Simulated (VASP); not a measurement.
Input:

```
Sn
1.0
    0.00000     3.28121     3.28121
    3.28121     0.00000     3.28121
    3.28121     3.28121     0.00000
Sn
2
Direct
  0.00000   0.00000   0.00000
  0.25000   0.25000   0.25000
```

Level of theory: r2SCAN meta-GGA, VASP's PBE PAW potentials (set 64) (plane waves; VASP 6.6.1). Run with 520 eV cut-off, 11×11×11 Γ-centred mesh, tetrahedra with Blöchl corrections, potentials Sn_d.

Unless said otherwise, spin-orbit coupling is left out, though it shifts the bands of the heavy elements here.

**Question.** Estimate the energy per atom (σ→0), band gap (over mesh and band path) with the smallest direct gap where there is one.

**Answer.** 
```
Item                                                                  Result
----------------------------------  ----------------------------------------
band gap (over mesh and band path)  none (metal, semimetal or under 0.01 eV)
energy per atom (σ→0)                                        -24.747 eV/atom
```

Total energies compare only between runs with the same potentials, cut-off and functional.

The compound is Sn in the diamond structure, grey tin, stable below 13 °C. It was relaxed first.
